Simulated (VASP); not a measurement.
Method: PBEsol GGA, VASP's PBE PAW potentials (set 64) (plane waves; VASP 6.6.1).

VASP ran on this input.

File POSCAR:
```
Er
1
    1.7623037163    -3.0523991507     0.0000000000
    1.7623037163     3.0523991507    -0.0000000000
    0.0000000000    -0.0000000000     5.4186908325
Er
2
Direct
  0.3333330000   0.6666670000   0.2500000000
  0.6666670000   0.3333330000   0.7500000000
```

### KPOINTS
```
kpoints
0
gamma
11 11 6
```

**INCAR**
```
! general
SYSTEM   =  Er
PREC     =  Accurate
ENCUT    =  400   ! plane-wave cut-off (eV)
LREAL    =  .FALSE.
LASPH    =  .TRUE.

! electronic loop
EDIFF    =  1E-6
NELM     =  100   ! most electronic steps
ALGO     =  Normal
LMAXMIX  =  6

! smearing
ISMEAR   =  1   ! Methfessel-Paxton
SIGMA    =  0.1   ! width (eV)

! functional
GGA      =  PS

! ions
IBRION   =  2   ! conjugate gradients
NSW      =  60   ! most ionic steps
ISIF     =  3   ! ions, shape and volume
EDIFFG   =  -0.01

! output
LWAVE    =  .FALSE.
LCHARG   =  .FALSE.
```

POTCAR, in this order: Er_3 (PBE.64 set). Program: vasp_std.

The run wrote:

File OSZICAR:
```
       N       E                     dE             d eps       ncg     rms          rms(c)
DAV:   1     0.393914560962E+02    0.39391E+02   -0.78380E+03  2959   0.119E+03
DAV:   2    -0.766249241826E+01   -0.47054E+02   -0.45699E+02  2791   0.493E+02
DAV:   3    -0.976819572514E+01   -0.21057E+01   -0.20139E+01  3015   0.532E+01
DAV:   4    -0.984608389450E+01   -0.77888E-01   -0.72805E-01  2963   0.868E+00
DAV:   5    -0.984951991173E+01   -0.34360E-02   -0.34306E-02  2789   0.166E+00    0.253E+01
DAV:   6    -0.984444194373E+01    0.50780E-02   -0.29693E-02  2791   0.319E+00    0.151E+01
DAV:   7    -0.985357128352E+01   -0.91293E-02   -0.53196E-02  2691   0.426E+00    0.367E-01
DAV:   8    -0.985323648126E+01    0.33480E-03   -0.34699E-03  2698   0.846E-01    0.835E-02
DAV:   9    -0.985323544633E+01    0.10349E-05   -0.19523E-04  2838   0.200E-01    0.301E-02
DAV:  10    -0.985323097186E+01    0.44745E-05   -0.20125E-05  2809   0.563E-02    0.355E-02
DAV:  11    -0.985323120347E+01   -0.23161E-06   -0.72796E-07  1557   0.150E-02
   1 F= -.98532312E+01 E0= -.98547806E+01  d E =-.985323E+01
```

File OUTCAR:
```
------------------------ aborting loop because EDIFF is reached ----------------------------------------
  FORCE on cell =-STRESS in cart. coord.  units (eV):
  Direction    XX          YY          ZZ          XY          YZ          ZX
  --------------------------------------------------------------------------------------
  Total       -0.0065898     -0.0065898      0.0064356      0.0000000     -0.0000000     -0.0000000
  in kB       -0.1811078     -0.1811077      0.1768708      0.0000000     -0.0000000     -0.0000000
  external PRESSURE =      -0.0617816 kB  Pullay stress =       0.0000000 kB
  volume of cell :       58.30
      direct lattice vectors                 reciprocal lattice vectors
     1.762303716 -3.052399151  0.000000000     0.283719540 -0.163805576  0.000000000
     1.762303716  3.052399151  0.000000000     0.283719540  0.163805576  0.000000000
     0.000000000  0.000000000  5.418690833     0.000000000  0.000000000  0.184546421
 POSITION                                       TOTAL-FORCE (eV/Angst)
 -----------------------------------------------------------------------------------
      1.76230      1.01747      1.35467         0.000000      0.000000      0.000000
      1.76230     -1.01747      4.06402        -0.000000     -0.000000      0.000000
 -----------------------------------------------------------------------------------
    total drift:                                0.000000      0.000084     -0.000011
  FREE ENERGIE OF THE ION-ELECTRON SYSTEM (eV)
  ---------------------------------------------------
  free  energy   TOTEN  =        -9.8532312035 eV

  energy  without entropy=       -9.8578794350  energy(sigma->0) =       -9.85478061

 reached required accuracy - stopping structural energy minimisation
```
(Selected blocks of OUTCAR.)

### OUTCAR
```
 val. band max:        3.0446083958   @ k =   0.3636   0.0909   0.1667

 cond. band min:       3.1094864708   @ k =   0.2727   0.0909   0.0000


 Fermi energy:         3.1034772850

 k-point     1 :       0.0000    0.0000    0.0000
  band No.  band energies     occupation
      1     -21.8237      2.00000
      2     -21.2208      2.00000
      3     -21.2208      2.00000
      4     -21.0938      2.00000
      5     -21.0938      2.00000
      6     -21.0291      2.00000
      7      -2.5111      2.00000
      8       0.7680      2.00000
      9       4.4453     -0.00000
     10       5.0366     -0.00000
     11       5.0367     -0.00000
     12       5.6377      0.00000
     13       5.8518      0.00000

 k-point     2 :       0.0909    0.0000    0.0000
  band No.  band energies     occupation
      1     -21.8049      2.00000
      2     -21.2564      2.00000
      3     -21.2336      2.00000
      4     -21.1320      2.00000
      5     -21.0979      2.00000
      6     -21.0390      2.00000
      7      -2.3053      2.00000
      8       0.9657      2.00000
      9       4.2005     -0.00000
     10       4.5655     -0.00000
     11       5.2323      0.00000
     12       5.5908      0.00000
     13       6.0098      0.00000

 k-point     3 :       0.1818    0.0000    0.0000
  band No.  band energies     occupation
      1     -21.7516      2.00000
      2     -21.3522      2.00000
      3     -21.2663      2.00000
      4     -21.2312      2.00000
      5     -21.1100      2.00000
      6     -21.0684      2.00000
      7      -1.7217      2.00000
      8       1.4800      2.00000
      9       3.6083     -0.00000
     10       3.8574     -0.00000
     11       5.0832     -0.00000
     12       5.5922      0.00000
     13       5.7427      0.00000

 k-point     4 :       0.2727    0.0000    0.0000
  band No.  band energies     occupation
      1     -21.6724      2.00000
      2     -21.4785      2.00000
      3     -21.3544      2.00000
...
```

The 4f electrons are frozen in the core of the lanthanide potential, so 4f levels and their magnetism are missing. Er is a metal: the valence and conduction band edges printed above are only the mesh's levels nearest the Fermi energy, not the edges of a gap.

The compound is Er in the hcp structure. It was relaxed first. The start is the result of an earlier pass.
